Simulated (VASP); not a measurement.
A cell of In (bct) near equilibrium:

```xyz
1
Lattice="-1.6431 1.6431 2.5334 1.6431 -1.6431 2.5334 1.6431 1.6431 -2.5334" Properties=species:S:1:pos:R:3 pbc="T T T"
In     0.0000     0.0000     5.0668
```

The numbers are results of PBE GGA, VASP's PBE PAW potentials (set 64) (plane waves; VASP), not measurements.

```csv
run,ΔE (meV/atom),σxx,σyy,σzz,"largest shear component, with its sign (GPa)",largest force (eV/Å)
as it is,0.0,0.05,0.05,0.08,0.00,0.000
after one change,2.9,1.58,0.49,0.57,0.00,0.000
```
Stress is in GPa, positive when the cell is compressed.

**Question.** What was changed between the two runs?
(A) biaxial strain of -3.0 % in the yz plane
(B) isotropic strain of +2.0 %
(C) uniaxial strain of -2.0 % along x
(D) biaxial strain of -1.5 % in the xy plane

**Answer.** C, uniaxial strain of -2.0 % along x

The crystal is elemental In in the bct structure.
